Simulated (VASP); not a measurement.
Relaxed, unreconstructed slabs of HfO2 (fluorite). Computed with PBEsol GGA, VASP's PBE PAW potentials (set 64) (plane waves; VASP).

Slab and bulk use different k-meshes, so the surface energy is good to a few per cent at best.

**Question.** Order the faces (111) [12 atoms], (110) [18 atoms] by surface energy, lowest first.

**Answer.** (111) [12 atoms] (1.05 J/m²), (110) [18 atoms] (1.51 J/m²)

The cell is a thin slab with vacuum, built from HfO2 (fluorite, the high-temperature cubic form, which is unstable at 0 K; the monoclinic form is the stable one).
